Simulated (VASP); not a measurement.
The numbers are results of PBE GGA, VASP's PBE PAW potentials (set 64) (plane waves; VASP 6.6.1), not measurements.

VASP ran on this input.

INCAR:
```
! general
SYSTEM  = TiSe2
PREC    = Accurate
ENCUT   = 400
LREAL   = .FALSE.
LASPH   = .TRUE.

! electronic loop
EDIFF   = 1E-6
NELM    = 100
ALGO    = Normal
LMAXMIX = 4

! smearing
ISMEAR  = 1
SIGMA   = 0.1

! functional
GGA     = PE

! ions
ISIF    = 2

! output
LWAVE   = .FALSE.
LCHARG  = .FALSE.
```

**KPOINTS**
```
Automatic
0
Gamma
  9 9 5
0 0 0
```

### POSCAR
```
TiSe2
6.13020
  0.2945091514  -0.5101048905   0.0000000000
  0.2945091514   0.5101048905   0.0000000000
  0.0000000000   0.0000000000   1.0000000000
Ti Se
1 2
Cartesian
  0.0000000000   0.0000000000   0.0000000000
  0.2945091514   0.1700353036   0.2550000000
  0.2945091514  -0.1700353036   0.7450000000
```

POTCAR, in this order: Ti_sv Se (PBE.64 set). Program: vasp_std.

The resulting files:

**OSZICAR**
```
       N       E                     dE             d eps       ncg     rms          rms(c)
DAV:   1     0.173476688549E+03    0.17348E+03   -0.10022E+04  1600   0.120E+03
DAV:   2    -0.614102517148E+01   -0.17962E+03   -0.17809E+03  1896   0.326E+02
DAV:   3    -0.211541774904E+02   -0.15013E+02   -0.14554E+02  2408   0.914E+01
DAV:   4    -0.215633613381E+02   -0.40918E+00   -0.40903E+00  2128   0.150E+01
DAV:   5    -0.215804927702E+02   -0.17131E-01   -0.17131E-01  2424   0.242E+00    0.121E+01
DAV:   6    -0.202377282025E+02    0.13428E+01   -0.55509E+01  2240   0.495E+01    0.135E+01
DAV:   7    -0.186053990386E+02    0.16323E+01   -0.42564E+01  2304   0.396E+01    0.530E+00
DAV:   8    -0.181943456298E+02    0.41105E+00   -0.50153E+00  1984   0.158E+01    0.204E+00
DAV:   9    -0.181560503644E+02    0.38295E-01   -0.26502E-01  1944   0.385E+00    0.795E-01
DAV:  10    -0.181527123715E+02    0.33380E-02   -0.84302E-02  2248   0.194E+00    0.292E-01
DAV:  11    -0.181533299078E+02   -0.61754E-03   -0.30793E-02  2176   0.108E+00    0.257E-01
DAV:  12    -0.181521527717E+02    0.11771E-02   -0.53833E-03  2168   0.457E-01    0.666E-02
DAV:  13    -0.181521157060E+02    0.37066E-04   -0.17643E-04  2224   0.781E-02    0.297E-02
DAV:  14    -0.181521017399E+02    0.13966E-04   -0.85441E-05  2432   0.447E-02    0.583E-03
DAV:  15    -0.181521026172E+02   -0.87731E-06   -0.69294E-06  1936   0.154E-02
   1 F= -.18152103E+02 E0= -.18151846E+02  d E =-.769200E-03
```

OUTCAR:
```
------------------------ aborting loop because EDIFF is reached ----------------------------------------
  FORCE on cell =-STRESS in cart. coord.  units (eV):
  Direction    XX          YY          ZZ          XY          YZ          ZX
  --------------------------------------------------------------------------------------
  Total       -1.5921864     -1.5921869     -1.0913770      0.0000000      0.0000000      0.0000000
  in kB      -36.8546504    -36.8546616    -25.2623154      0.0000000      0.0000000      0.0000000
  external PRESSURE =     -32.9905425 kB  Pullay stress =       0.0000000 kB
  volume of cell :       69.22
      direct lattice vectors                 reciprocal lattice vectors
     1.805400000 -3.127045000  0.000000000     0.276946937 -0.159895364  0.000000000
     1.805400000  3.127045000  0.000000000     0.276946937  0.159895364  0.000000000
     0.000000000  0.000000000  6.130200000     0.000000000  0.000000000  0.163126815
  FREE ENERGIE OF THE ION-ELECTRON SYSTEM (eV)
  ---------------------------------------------------
  free  energy   TOTEN  =       -18.1521026172 eV

  energy  without entropy=      -18.1513334175  energy(sigma->0) =      -18.15184622
```
(Selected blocks of OUTCAR.)

The compound is TiSe2 in the 1T layered structure. The cell was not relaxed at this level.
